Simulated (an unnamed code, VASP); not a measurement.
# Ti9Al44O84 (glassy 29TiO2-71Al2O3 (mol %)) in two plane-wave programs, part 2 of 2

Wanted: the spread between two codes on one cell, functional and k mesh. Of the first pair: The structure shown is the start of the unnamed-code relaxation below; VASP solves that cell, so the two are compared at the walk's first step.

VASP 6.6.1 and the unnamed code.

So far. Step 4 (Side by side): The forces differ by 25 meV/Å r.m.s., which is 2.3 % of the r.m.s. force of 1.082 eV/Å (both taken over all components). Step 5 (unnamed code: relaxation, RPBE): This is the run of step 2 again, met here at its other cell.

## 6. VASP: single point, RPBE, relaxed atoms in a fixed cell, pair 2

Level of this step: RPBE, no spin polarisation; plane waves and PAW (Ti_sv, Al, O) (VASP).

The same cell, functional and mesh now go to VASP, with its own data sets.

INCAR

```
SYSTEM = Ti9Al44O84
PREC = Accurate
ENCUT = 520
EDIFF = 1E-06
NELM = 120
ISMEAR = 0
SIGMA = 0.01
LREAL = Auto
ALGO = Normal
GGA = RP
NBANDS = 467
LASPH = .TRUE.
LORBIT = 11
LWAVE = .FALSE.
LCHARG = .FALSE.
ISIF = 2
GGA_COMPAT = .FALSE.
EFERMI = MIDGAP
```

POSCAR

```
Ti9Al44O84
1.0
   11.4684600000      0.0000000000      0.0000000000
    0.0000000000     11.4684600000      0.0000000000
    0.0000000000      0.0000000000     11.4684600000
Ti Al O
9 44 84
Direct
    0.4076400000      0.8899800000      0.3256700000
    0.1783300000      0.7380100000      0.5773300000
    0.1312600000      0.5151000000      0.1574300000
    0.7382100000      0.0931500000      0.9453700000
    0.7890200000      0.2893000000      0.1834700000
    0.0511800000      0.1549000000      0.1062000000
    0.4030900000      0.6093800000      0.4258800000
    0.6425100000      0.5776100000      0.5473100000
    0.8220200000      0.9640300000      0.5780100000
    0.9264200000      0.4841400000      0.0139000000
    0.2485000000      0.3102900000      0.2493500000
    0.6036100000      0.0532500000      0.1517800000
    0.4994900000      0.7064900000      0.7015400000
    0.2127800000      0.0655300000      0.8557000000
    0.9077200000      0.0604000000      0.3202200000
    0.5415200000      0.6312900000      0.0950300000
    0.5268600000      0.2402000000      0.3021000000
    0.7498600000      0.7722900000      0.7299500000
    0.3675000000      0.8403800000      0.8456100000
    0.1541000000      0.9439900000      0.2415100000
    0.2982300000      0.3580800000      0.4939200000
    0.1916700000      0.4217900000      0.9346800000
    0.6171100000      0.8508700000      0.9830100000
    0.7695500000      0.7342900000      0.1847000000
    0.9143700000      0.9276600000      0.0922800000
    0.0841800000      0.1250400000      0.6681600000
    0.8745100000      0.5511900000      0.2838500000
    0.6615900000      0.1282600000      0.4389000000
    0.6829600000      0.5609500000      0.8666000000
    0.5262600000      0.3789100000      0.8889800000
[... 101 atom lines left out ...]
    0.4517100000      0.0543300000      0.6307400000
    0.4954400000      0.9343300000      0.1989400000
    0.8026200000      0.4085900000      0.3037900000
    0.5557800000      0.2442400000      0.4535900000
    0.6045100000      0.4422900000      0.6102300000
    0.0742300000      0.4160900000      0.0319700000
```

KPOINTS

```
Automatic mesh
0
Gamma
1 1 1
0 0 0
```

PAW data sets: Ti_sv, Al and O (PBE family, release 64).

Started as:

```sh
$ export OMP_NUM_THREADS=3
$ mpirun -np 1 vasp_gam
```

The log of the run:

```text
[banner, memory and clock lines left out]
running    1 mpi-ranks, on    1 nodes
[...]
Offloading initialized ...    1 GPUs detected
[...]
[... a notice as in an earlier step ...]

 LDA part: xc-table for (Slater+PW92), standard interpolation
 POSCAR, INCAR and KPOINTS ok, starting setup
[...]
entering main loop
       N       E                     dE             d eps       ncg     rms          rms(c)
DAV:   1     0.924501705760E+04    0.92450E+04   -0.42577E+05   934   0.169E+03
DAV:   2     0.173160967648E+03   -0.90719E+04   -0.85359E+04  1086   0.456E+02
DAV:   3    -0.109888591796E+04   -0.12720E+04   -0.12522E+04  1073   0.186E+02
DAV:   4    -0.118008204464E+04   -0.81196E+02   -0.80885E+02  1348   0.472E+01
[...]
DAV:  18    -0.992774935681E+03   -0.11103E-04   -0.54227E-05  1204   0.204E-02    0.125E-02
DAV:  19    -0.992774938426E+03   -0.27446E-05   -0.26662E-05  1180   0.125E-02    0.897E-03
DAV:  20    -0.992774937636E+03    0.79003E-06   -0.60349E-06   980   0.625E-03
   1 F= -.99277494E+03 E0= -.99277494E+03  d E =0.000000E+00
```

Hardware: 1 × NVIDIA H100 80GB HBM3 (shared with other runs) with 1 MPI rank × 3 threads of AMD EPYC 7R13 (Zen 3), shared host.

Parts of OUTCAR (step 6):

```text
  Total       86.0346550    112.3635360     99.3823634      6.3334247      6.2618602     -6.5866144
  in kB       91.3836902    119.3495175    105.5612660      6.7271929      6.6511790     -6.9961242
  external PRESSURE =     105.4314912 kB  Pullay stress =       0.0000000 kB

 POSITION                                       TOTAL-FORCE (eV/Angst)
 -----------------------------------------------------------------------------------
      4.67500     10.20670      3.73493        -0.056720      0.000168     -0.017951
      2.04517      8.46384      6.62109        -0.030933     -0.000830     -0.036841
      1.50535      5.90740      1.80548         0.027916     -0.042735      0.014293
[...]
9.30195      1.73655      4.72535        -0.000929     -0.008899      0.017513
      9.26927      2.36331      9.57582         0.030046      0.041082     -0.028976
      6.96009      1.22288      3.40349         0.003702     -0.001071     -0.010546
      3.13467      9.86070      6.44527         0.049745      0.084259      0.014579
      9.99224      8.94643      0.89385        -0.013212      0.015716     -0.008905
      0.24107      3.01586      8.09559         0.017944      0.001758      0.011317
      4.47866      7.91450      9.21112         0.016549     -0.000344      0.017752
      1.00544      9.44680      3.44077        -0.007660      0.039411     -0.010360
      3.03926      7.18751      5.77311        -0.013907     -0.034112      0.013164
      0.73639      0.65313      3.77209        -0.004691      0.007161      0.006559
[...]
-----------------------------------------------------------------------------------
    total drift:                                0.044983     -0.028897      0.063920

  FREE ENERGIE OF THE ION-ELECTRON SYSTEM (eV)
  ---------------------------------------------------
  free  energy   TOTEN  =      -992.7749376357 eV

  energy  without entropy=     -992.7749376357  energy(sigma->0) =     -992.77493764

[... 2 parts as in an earlier step ...]

[... 1 further part left out ...]
[key lines of the parts left out:]
E-fermi :   5.5550
```

The run ends at a pressure of 10.54 GPa, with forces up to 0.14 eV/Å.

## 7. Side by side

The two programs side by side:

| quantity | unnamed code | VASP | difference |
| --- | --- | --- | --- |
| gap on the k mesh (eV) | 2.454 | 2.417 | +0.038 |

Forces on 7 of the 137 atoms, those with the largest forces and the largest differences (eV/Å; atoms numbered as in POSCAR):

| atom | unnamed code x, y, z | VASP x, y, z |
| --- | --- | --- |
| Ti5 | -0.014, 0.006, -0.007 | -0.067, -0.074, 0.066 |
| O58 | 0.001, 0.005, -0.001 | 0.054, 0.017, 0.093 |
| O64 | 0.002, 0.000, -0.002 | -0.015, -0.013, 0.099 |
| O65 | -0.001, 0.002, 0.002 | 0.048, -0.032, -0.080 |
| O84 | -0.003, -0.009, 0.012 | 0.058, 0.086, -0.089 |
| O96 | -0.010, -0.010, -0.006 | 0.074, 0.047, 0.048 |
| O116 | 0.005, 0.016, 0.003 | 0.063, 0.129, -0.017 |

The forces differ by 27 meV/Å r.m.s., where the r.m.s. force is 0.007 eV/Å in the unnamed code and 0.028 eV/Å in VASP: the atoms lie near their places of rest in the unnamed code, so a percentage would say little (all taken over all components). A gap on the mesh is an upper bound, since the band edges may lie between its points.

## 8. Summary of results

| Item | Value |
| --- | --- |
| r.m.s. force difference (single point, RPBE, start cell, pair 1) | 2.3 % of the r.m.s. force |
| r.m.s. force difference (single point, RPBE, relaxed atoms in a fixed cell, pair 2) | 27 meV/Å |

The r.m.s. force difference is 27 meV/Å (single point, RPBE, relaxed atoms in a fixed cell, pair 2), beyond the 12 meV/Å picked in this series as the mark of a large difference. What causes the difference of the single point, RPBE, relaxed atoms in a fixed cell, pair 2 pair stays open here. Such differences can come from data sets, numerical settings and the points named under the comparisons, not from the functional's error against experiment.

[Lines on the potential files, build, host, timing and source positions are cut from VASP's logs without a mark.]

[Logs are printed without paths, hosts, clocks, repeated set-up lines and the standing remarks that a program may print on its own settings, such as how far it seeks lower states.]

[Hosts, paths, dates, database ids (printed as entryN), source tags and the programs' standing remarks are cut or masked in the printed files.]

[VASP runs that did not converge can be left out without a line of their own.]
